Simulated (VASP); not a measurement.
Input:

```xyz
2
Lattice="3.2263 0.0000 0.0000 -1.6132 2.7941 0.0000 0.0000 0.0000 3.1793" Properties=species:S:1:pos:R:3 pbc="T T T"
Mo     0.0000     0.0000     3.1793
P      0.0000     1.8627     1.5896
```

The numbers are results of r2SCAN+rVV10, VASP's PBE PAW potentials (set 64) (plane waves; VASP 6.6.1), not measurements. Settings: 400 eV cut-off, 15×15×13 Γ-centred mesh, tetrahedra with Blöchl corrections, potentials Mo_sv P.

Estimate the energy per atom (σ→0), band gap (over mesh and band path) with the smallest direct gap where there is one.

```
Quantity                                                              Result
----------------------------------  ----------------------------------------
band gap (over mesh and band path)  none (metal, semimetal or under 0.01 eV)
energy per atom (σ→0)                                        -18094 meV/atom
```

Total energies compare only between runs with the same potentials, cut-off and functional.

The structure comes from a measured MoP entry (P-6m2) of the Crystallography Open Database, whose conditions weren't checked. It was relaxed first. The electron count is odd and the run is not spin-polarised, which forces a metal.
